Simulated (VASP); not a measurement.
# LuSe in VASP: further runs

Runs on LuSe. Level: PBEsol. Tasks: single point.

Everything below comes from runs of VASP 6.6.1. Logs are shortened: lines on timing, memory, paths and dates and some standing lists are left out, and cuts for length are marked.

## Step 1: The cell of the first run

It takes space group I4/mmm (No. 139, tetragonal). Conventional cell: a = 4.030 Å, b = 4.030 Å, c = 5.552 Å, α = 90.00°, β = 90.00°, γ = 90.00°. Lu (site symmetry 4/mmm) has 6 Se at 2.78 to 2.85 Å within 3.7 Å. Within 3.7 Å of Se (site symmetry 4/mmm) lie 6 Lu at 2.78 to 2.85 Å.

## Step 2: Single point, PBEsol

INCAR

```
PREC = Accurate
ENCUT = 520
EDIFF = 1E-6
ISMEAR = 0
SIGMA = 0.15
LREAL = False
LASPH = True
NELM = 100
ALGO = Normal
ISIF = 2
LWAVE = False
LCHARG = False
GGA = PS
NBANDS = 22
```

KPOINTS

```
Automatic mesh
0
Gamma
  14 14 14
```

POSCAR

```
LuSe
1.0
    0.0000000000      2.8498897731      2.7757765395
    2.8498897731      0.0000000000      2.7757765395
    2.8498897731      2.8498897731      0.0000000000
Lu Se
1 1
Direct
    0.5000000000      0.5000000000      0.5000000000
    0.0000000000      0.0000000000      0.0000000000
```

Potentials or basis: VASP PAW PBE potentials, release 64 (Lu, Se).

Started as:

```console
$ cat potpaw_PBE.64/Lu/POTCAR potpaw_PBE.64/Se/POTCAR > POTCAR
$ mpirun -np 1 vasp_std > vasp.out
```

OUTCAR:

```text
PREC = Accurate
   ENCUT = 520
   EDIFF = 1E-6
   ISMEAR = 0
   LREAL = False
   LASPH = True
   NELM = 100
   ISIF = 2
   GGA = PS

 ion  position               nearest neighbor table
   1  0.500  0.500  0.500-   2 2.78   2 2.78   2 2.85   2 2.85   2 2.85   2 2.85
   2  0.000  0.000  0.000-   1 2.78   1 2.78   1 2.85   1 2.85   1 2.85   1 2.85

  LATTYP: Found a body centered tetragonal cell.
 ALAT       =     4.0303527684
 C/A-ratio  =     1.3774360206

  Lattice vectors:

 A1 = (   0.0000000000,  -2.8498897731,  -2.7757765395)
 A2 = (   0.0000000000,   2.8498897731,  -2.7757765395)
 A3 = (   2.8498897731,   0.0000000000,   2.7757765395)

Analysis of symmetry for initial positions (statically):
=====================================================================
 Subroutine PRICEL returns:
 Original cell was already a primitive cell.

 Routine SETGRP: Setting up the symmetry group for a
 body centered tetragonal supercell.

 Subroutine GETGRP returns: Found 16 space group operations
 (whereof 16 operations were pure point group operations)
 out of a pool of 16 trial point group operations.

The static configuration has the point symmetry D_4h.

Analysis of symmetry for dynamics (positions and initial velocities):
=====================================================================
 Subroutine PRICEL returns:
 Original cell was already a primitive cell.

 Routine SETGRP: Setting up the symmetry group for a
 body centered tetragonal supercell.

 Subroutine GETGRP returns: Found 16 space group operations
 (whereof 16 operations were pure point group operations)
 out of a pool of 16 trial point group operations.

The dynamic configuration has the point symmetry D_4h.

 Subroutine INISYM returns: Found 16 space group operations
 (whereof 16 operations are pure point group operations),
 and found     1 'primitive' translations

----------------------------------------------------------------------------------------

                                     Primitive cell

  volume of cell :      45.0890

  direct lattice vectors                    reciprocal lattice vectors
     0.000000000  2.849889773  2.775776539    -0.175445382  0.175445382  0.180129774
     2.849889773  0.000000000  2.775776539     0.175445382 -0.175445382  0.180129774
     2.849889773  2.849889773  0.000000000     0.175445382  0.175445382 -0.180129774

  length of vectors
     3.978291985  3.978291985  4.030352768     0.306608708  0.306608708  0.306608708

  position of ions in fractional coordinates (direct lattice)
     0.500000000  0.500000000  0.500000000
     0.000000000  0.000000000  0.000000000

  ion indices of the primitive-cell ions
   primitive index   ion index
                 1           1
                 2           2

----------------------------------------------------------------------------------------

 KPOINTS: Automatic mesh

Automatic generation of k-mesh.
 Grid dimensions read from file:
 generate k-points for:   14   14   14

 Generating k-lattice:

  Cartesian coordinates                     Fractional coordinates (reciprocal lattice)
    -0.012531813  0.012531813  0.012866412     0.071428571  0.000000000  0.000000000
     0.012531813 -0.012531813  0.012866412     0.000000000  0.071428571  0.000000000
     0.012531813  0.012531813 -0.012866412    -0.000000000 -0.000000000  0.071428571

  Length of vectors
     0.021900622  0.021900622  0.021900622

  Shift w.r.t. Gamma in fractional coordinates (k-lattice)
     0.000000000  0.000000000  0.000000000

 Subroutine IBZKPT returns following result:
 ===========================================

 Found    244 irreducible k-points:

 Following reciprocal coordinates:
            Coordinates               Weight
  0.000000  0.000000  0.000000      1.000000
  0.071429 -0.000000  0.000000      8.000000
  0.142857 -0.000000  0.000000      8.000000
  0.214286  0.000000  0.000000      8.000000
  0.285714  0.000000  0.000000      8.000000
  0.357143 -0.000000  0.000000      8.000000
[... 16 lines left out ...]
  0.214286  0.142857  0.000000      8.000000
  0.285714  0.142857  0.000000      8.000000
 [... further k-points ...]
   k-points           NKPTS =    244   k-points in BZ     NKDIM =    244   number of bands    NBANDS=     22
   number of dos      NEDOS =    301   number of ions     NIONS =      2
   total plane-waves  NPLWV =  27000
   dimension x,y,z NGX =    30 NGY =   30 NGZ =   30
   dimension x,y,z NGXF=    60 NGYF=   60 NGZF=   60
   ions per type =               1   1
   NGX,Y,Z   is equivalent  to a cutoff of  12.54, 12.54, 12.37 a.u.
   NGXF,Y,Z  is equivalent  to a cutoff of  25.07, 25.07, 24.75 a.u.
 SYSTEM =  unknown system
   PREC   = accura    normal or accurate (medium, high low for compatibility)
   ISTART =      0    job   : 0-new  1-cont  2-samecut
   ICHARG =      2    charge: 1-file 2-atom 10-const
   ISPIN  =      1    spin polarized calculation?
   LNONCOLLINEAR =      F non collinear calculations
   LSORBIT =      F    spin-orbit coupling
   LASPH  =      T    aspherical Exc in radial PAW
   ENCUT  =  520.0 eV  38.22 Ry    6.18 a.u.   7.40  7.40  7.49*2*pi/ulx,y,z
   NELM   =    100;   NELMIN=  2; NELMDL= -5     # of ELM steps
   EDIFF  = 0.1E-05   stopping-criterion for ELM
   LREAL  =      F    real-space projection
   EDIFFG = 0.1E-04   stopping-criterion for IOM
   NSW    =      0    number of steps for IOM
   IBRION =     -1    ionic relax: 0-MD 1-quasi-New 2-CG
   NFREE  =      0    steps in history (QN), initial steepest desc. (CG)
   ISIF   =      2    stress and relaxation
   ISYM   =      2    0-nonsym 1-usesym 2-fastsym
   POTIM  = 0.5000    time-step for ionic-motion
   TEBEG  =    0.0;   TEEND  =   0.0 temperature during run
   PSTRESS=    0.0 pullay stress
   NELECT =      31.0000    total number of electrons
   NUPDOWN=      -1.0000    fix difference up-down
   EMIN   =  10.00;   EMAX   =-10.00  energy-range for DOS
   EFERMI =   0.00;   METHOD = LEGACY
   ISMEAR =     0;   SIGMA  =   0.15  broadening in eV -4-tet -1-fermi 0-gaus
   EFERMI_NEDOS =   21; number of points for ismear=-14 and -15
   IALGO  =     38    algorithm
   IMIX   =      4    mixing-type and parameters
     AMIX     =   0.40;   BMIX     =  1.00
     AMIX_MAG =   1.60;   BMIX_MAG =  1.00
  volume/ion in A,a.u.               =      22.54       152.14
  Fermi-wavevector in a.u.,A,eV,Ry     =   1.444902  2.730470 28.405468  2.087743
  Thomas-Fermi vector in A             =   2.563145
   LORBIT       =      0    0 simple, 1 ext, 2 COOP (PROOUT), +10 PAW based schemes
   GGA     = PS    functional components
   LHFCALC =     F    Hartree Fock is set to
   AEXX    =    0.0000 exact exchange contribution
   IVDW    =     0    specifies the selected vdW correction
   LEPSILON=     F    determine dielectric tensor
   LRPA    =     F    only Hartree local field effects (RPA)
 non-spin polarized calculation
 Gauss-broadening in eV      SIGMA  =   0.15
  energy-cutoff  :      520.00
  volume of cell :       45.09
 maximum number of plane-waves:      1235
 NGX is ok and might be reduce to    30
   NGX = 15   NGY = 15   NGZ = 15

 number of electron      31.0000009 magnetization

 Free energy of the ion-electron system (eV)
  ---------------------------------------------------
  ext. energy  EPLUGINS =         0.00000000
  ---------------------------------------------------
  free energy    TOTEN  =       -11.99793142 eV

  energy without entropy =      -11.98579689  energy(sigma->0) =      -11.99186415

 E-fermi :   5.4716     XC(G=0): -11.0484

 val. band max:        5.4684574286   @ k =  -0.2143   0.2857   0.1429
 cond. band min:       5.4770061769   @ k =  -0.1429   0.0714   0.0000
 fundamental gap:      0.0085487483
 Fermi energy:         5.4715807215

 k-point     1 :       0.0000    0.0000    0.0000
  band No.  band energies     occupation
      1     -51.9615      2.00000
      2     -22.6214      2.00000
      3     -22.6214      2.00000
      4     -22.6162      2.00000
      5     -10.2232      2.00000
      6      -0.8096      2.00000
[... 14 lines left out ...]
     21       6.3017      0.00000
     22      11.9265      0.00000

 k-point     2 :       0.0714   -0.0000    0.0000
  band No.  band energies     occupation
      1     -51.9613      2.00000
      2     -22.6284      2.00000
      3     -22.6222      2.00000
      4     -22.6179      2.00000
      5     -10.1734      2.00000
      6      -0.8167      2.00000
[... 14 lines left out ...]
     21       6.5772      0.00000
     22      12.1570      0.00000

 k-point     3 :       0.1429   -0.0000    0.0000
  band No.  band energies     occupation
      1     -51.9607      2.00000
      2     -22.6512      2.00000
      3     -22.6245      2.00000
      4     -22.6196      2.00000
      5     -10.0302      2.00000
      6      -0.8450      2.00000
[... 14 lines left out ...]
     21       7.3274      0.00000
     22      12.7580      0.00000

 k-point     4 :       0.2143    0.0000    0.0000
  band No.  band energies     occupation
      1     -51.9599      2.00000
      2     -22.6842      2.00000
      3     -22.6278      2.00000
      4     -22.6215      2.00000
      5      -9.8130      2.00000
      6      -0.9188      2.00000
[... 14 lines left out ...]
     21       8.3449      0.00000
     22      13.0757      0.00000

 k-point     5 :       0.2857    0.0000    0.0000
  band No.  band energies     occupation
      1     -51.9590      2.00000
      2     -22.7205      2.00000
      3     -22.6315      2.00000
      4     -22.6236      2.00000
      5      -9.5545      2.00000
      6      -1.1475      2.00000
[... 14 lines left out ...]
     21       9.3067      0.00000
     22      12.4343      0.00000

 k-point     6 :       0.3571   -0.0000    0.0000
  band No.  band energies     occupation
      1     -51.9582      2.00000
      2     -22.7528      2.00000
      3     -22.6348      2.00000
      4     -22.6255      2.00000
      5      -9.3017      2.00000
      6      -1.6001      2.00000
[... 14 lines left out ...]
     21      10.1497      0.00000
     22      12.3872      0.00000

 k-point     7 :       0.4286    0.0000    0.0000
  band No.  band energies     occupation
      1     -51.9577      2.00000
      2     -22.7749      2.00000
      3     -22.6371      2.00000
      4     -22.6267      2.00000
      5      -9.1128      2.00000
      6      -1.9859      2.00000
[... 324 lines left out ...]
      6      -0.8646      2.00000
[... 14 lines left out ...]
     21       7.7608      0.00000
     22      13.1152      0.00000

 k-point    21 :      -0.0714    0.0714    0.0000
  band No.  band energies     occupation
      1     -51.9610      2.00000
      2     -22.6394      2.00000
      3     -22.6220      2.00000
      4     -22.6215      2.00000
      5     -10.1002      2.00000
      6      -0.8275      2.00000
[... 14 lines left out ...]
     21       6.9002      0.00000
     22      12.5003      0.00000

 k-point    22 :       0.1429    0.1429    0.0000
  band No.  band energies     occupation
      1     -51.9604      2.00000
      2     -22.6461      2.00000
      3     -22.6319      2.00000
      4     -22.6319      2.00000
      5      -9.9597      2.00000
      6      -0.8448      2.00000
[... 14 lines left out ...]
     21       9.0880      0.00000
     22      13.1010      0.00000

 k-point    23 :       0.2143    0.1429    0.0000
  band No.  band energies     occupation
      1     -51.9598      2.00000
      2     -22.6690      2.00000
      3     -22.6369      2.00000
      4     -22.6330      2.00000
      5      -9.8108      2.00000
      6      -0.8854      2.00000
[... 14 lines left out ...]
     21      10.1314      0.00000
     22      13.6220      0.00000

 k-point    24 :       0.2857    0.1429    0.0000
  band No.  band energies     occupation
      1     -51.9590      2.00000
      2     -22.6999      2.00000
      3     -22.6416      2.00000
      4     -22.6338      2.00000
      5      -9.6128      2.00000
      6      -1.0003      2.00000
[... 14 lines left out ...]
     21      10.8731      0.00000
     22      12.9674      0.00000

 [... further k-points ...]
[... 5 lines left out ...]
  --------------------------------------------------------------------------------------
  -------------------------------------------------------------------------------------
  Total       -1.5196630     -1.5196630     -0.1946095      0.0000000     -0.0000000      0.0000000
  in kB      -53.9991892    -53.9991892     -6.9151872      0.0000000     -0.0000000      0.0000000
  external PRESSURE =     -38.3045219 kB  Pullay stress =       0.0000000 kB

 VOLUME and BASIS-vectors are now :
 -----------------------------------------------------------------------------
  energy-cutoff  :      520.00
  volume of cell :       45.09
      direct lattice vectors                 reciprocal lattice vectors
     0.000000000  2.849889773  2.775776539    -0.175445382  0.175445382  0.180129774
     2.849889773  0.000000000  2.775776539     0.175445382 -0.175445382  0.180129774
     2.849889773  2.849889773  0.000000000     0.175445382  0.175445382 -0.180129774

 POSITION                                       TOTAL-FORCE (eV/Angst)
 -----------------------------------------------------------------------------------
      2.84989      2.84989      2.77578        -0.000000      0.000000     -0.000000
      0.00000      0.00000      0.00000         0.000000     -0.000000      0.000000
 -----------------------------------------------------------------------------------
    total drift:                                0.000000     -0.000000      0.000000

  FREE ENERGIE OF THE ION-ELECTRON SYSTEM (eV)
  ---------------------------------------------------
  free  energy   TOTEN  =       -11.9979314171 eV

  energy  without entropy=      -11.9857968871  energy(sigma->0) =      -11.99186415
```

It took 4.3 min on 1 thread of Intel Xeon 6975P-C, shared host; peak memory 0.39 GiB.

Results:

```
Free energy : -11.9979 eV
Pressure    : -3.8 GPa
```

Levels at points of the mesh, in eV from the Fermi level:
| k point | band 14 | band 15 | band 16 | band 17 | band 18 | band 19 |
| --- | --- | --- | --- | --- | --- | --- |
| (0.00, 0.00, 0.00) | -2.99 | -2.94 | -0.27 | -0.27 | -0.11 | -0.03 |
| (0.50, 0.00, 0.00) | -5.07 | -5.06 | 1.49 | 2.46 | 2.56 | 2.65 |
| (0.50, 0.50, 0.00) | -4.14 | -4.14 | -2.28 | 0.87 | 1.95 | 3.58 |
| (0.50, 0.00, 0.50) | -4.03 | -4.00 | -2.28 | 0.92 | 1.88 | 3.52 |

Caveat: the PAW data sets were made with another functional, which shifts forces and pressure a little; spin-orbit coupling is left out, which moves the levels of the heavy elements.

## Step 3: Single point, PBEsol

This run uses another cell than the first one, of 21.38 Å³/atom, 0.948 times its volume.

INCAR

```
PREC     = Accurate       # precision mode
ENCUT    = 520            # plane-wave cutoff, eV
EDIFF    = 1E-7           # SCF threshold, eV
ISMEAR   = 0              # smearing method
SIGMA    = 0.15           # smearing width, eV
LREAL    = False          # projectors in reciprocal space
LASPH    = True           # aspherical terms in the spheres
NELM     = 60             # most SCF steps
ALGO     = Normal         # electronic algorithm
ISIF     = 2              # what is computed and relaxed
LWAVE    = False          # write WAVECAR
LCHARG   = False          # write CHGCAR
GGA      = PS             # functional
NBANDS   = 22             # bands
```

KPOINTS

```
regular mesh
0
Gamma
  14 14 14
```

POSCAR

```
LuSe
1.0
   -0.0485760895      2.7757765401      2.7757765401
    2.7757765401     -0.0485760895      2.7757765401
    2.7272004506      2.7272004506      0.0000000000
Lu Se
1 1
Direct
    0.5000000000      0.5000000000      0.5000000000
    0.0000000000      0.0000000000      0.0000000000
```

Potentials or basis: VASP PAW PBE potentials, release 64 (Lu, Se).

Started as:

```console
$ cat potpaw_PBE.64/Lu/POTCAR potpaw_PBE.64/Se/POTCAR > POTCAR
$ mpirun -np 1 vasp_std > vasp.out
```

Wall time 9.2 min (1 thread of Intel Xeon 6975P-C, shared host); peak memory 0.53 GiB.

It converged, with:

```
Free energy : -12.0343 eV
Pressure    : 0.5 GPa
```

Stress tensor (GPa, compression positive):
```
0.53 0.30 0.00
0.30 0.53 0.00
0.00 0.00 0.48
```

Levels at points of the mesh, in eV from the Fermi level:
```tsv
k point	band 14	band 15	band 16	band 17	band 18	band 19
(0.00, 0.00, 0.00)	-2.89	-2.78	-0.42	-0.29	-0.04	0.43
(0.50, 0.00, 0.00)	-5.18	-5.02	1.70	2.39	2.78	2.84
(0.50, 0.50, 0.00)	-4.16	-3.86	-2.45	1.20	2.01	3.85
(0.00, 0.00, 0.50)	-5.33	-5.19	1.57	2.59	2.68	3.07
(0.50, 0.00, 0.50)	-4.02	-4.01	-2.44	1.17	1.99	3.84
```

Caveat: the PAW data sets were made with another functional, which shifts forces and pressure a little; spin-orbit coupling is left out, which moves the levels of the heavy elements.
